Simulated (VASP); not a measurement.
AlB2 (AlB2 type): computed properties

Method: LDA (Ceperley-Alder, Perdew-Zunger), VASP's LDA PAW potentials (set 64) (plane waves; VASP 6.6.1).

For AlB2, the space group is P6/mmm (191), the cell comes out as a = b = 2.974 Å, c = 3.235 Å, α = β = 90.00°, γ = 120.00° and the volume per atom is 8.26 Å^3/atom. The band gap (over mesh and band path) is none (metal, semimetal or under 0.01 eV) and the Hill bulk modulus comes out as 2050 kbar. The Hill shear modulus comes out as 105 GPa and the Poisson's ratio is 0.281. The density is 3.26 g/cm³. The optical Γ-point spectrum comes out as 303 (×2), 429, 507, 979 (×2) cm⁻¹, the C11 comes out as 611 GPa and the C12 is 115 GPa. The C13 comes out as -5.0 GPa. The C33 comes out as 458 GPa and the C44 comes out as 21.2 GPa. The C66 comes out as 248 GPa.

AlB2 is modelled in the hexagonal space group P6/mmm (No. 191), Pearson symbol hP3. Cell: a = 2.9741 Å, b = 2.9741 Å, c = 3.2350 Å, α = 90.00°, β = 90.00°, γ = 120.00°. Al on 1a sees 12 B at 2.359 Å and 6 Al at 2.974 Å. B on 2d sees 3 B at 1.717 Å and 6 Al at 2.359 Å. (Neighbours: up to the widest gap in distance over summed covalent radii, below 1.35, at either atom; cation-cation and far metal-metal contacts left out.)

Finite-difference elastic constants of metals are sensitive to mesh and smearing; shear constants can be off by tens of GPa.

The compound is AlB2 in the AlB2 type structure. It was relaxed first. Symmetry was kept, so distortions that lower it aren't found. The electron count is odd and the run is not spin-polarised, which forces a metal.
